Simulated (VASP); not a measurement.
VASP runs on Eu (space group Im-3m) share one base input (PBE GGA, plane waves, VASP's PBE PAW potentials (set 64)) and change the settings named in each case.

**KPOINTS**
```
Automatic mesh
0
Gamma
9 9 9
0 0 0
```

INCAR:
```
ALGO = Normal
EDIFF = 1E-6
ENCUT = 300
GGA = PE
ISIF = 2
ISMEAR = 0
ISPIN = 2
LASPH = .True.
LCHARG = .False.
LMAXMIX = 6
LORBIT = 11
LREAL = .False.
LWAVE = .False.
NELM = 100
PREC = Accurate
SIGMA = 0.272
SYSTEM = Eu
```

File POSCAR:
```
Eu
3.8175870
 -0.5773503001   0.5773503001   0.5773503001
  0.5773503001  -0.5773503001   0.5773503001
  0.5773503001   0.5773503001  -0.5773503001
Eu
1
Direct
  0.0000000000   0.0000000000   0.0000000000
```

POTCAR, in this order: Eu (PBE.64 set). Program: vasp_std. The INCAR's line for the spin-polarised start is left out here.

Q: The input is changed, and against the base run the energy per atom (σ→0) falls by 0.004 eV/atom; the pressure rises by 0.06 GPa; the cell moment rises by 0.06 μB. Name the change that produced these shifts.
A. KPOINTS 12×12×12 Γ-centred mesh
B. KPOINTS 2×2×2 Γ-centred mesh
C. KPOINTS 6×6×6 Γ-centred mesh
D. KPOINTS 4×4×4 Γ-centred mesh

A: C, KPOINTS 6×6×6 Γ-centred mesh

At this cut-off the stress carries a Pulay error, which pulls relaxed volumes low. The run has a spin-polarised start.

The structure comes from a computed database's Eu entry; how it stands against other phases isn't given here. The cell was not relaxed at this level.
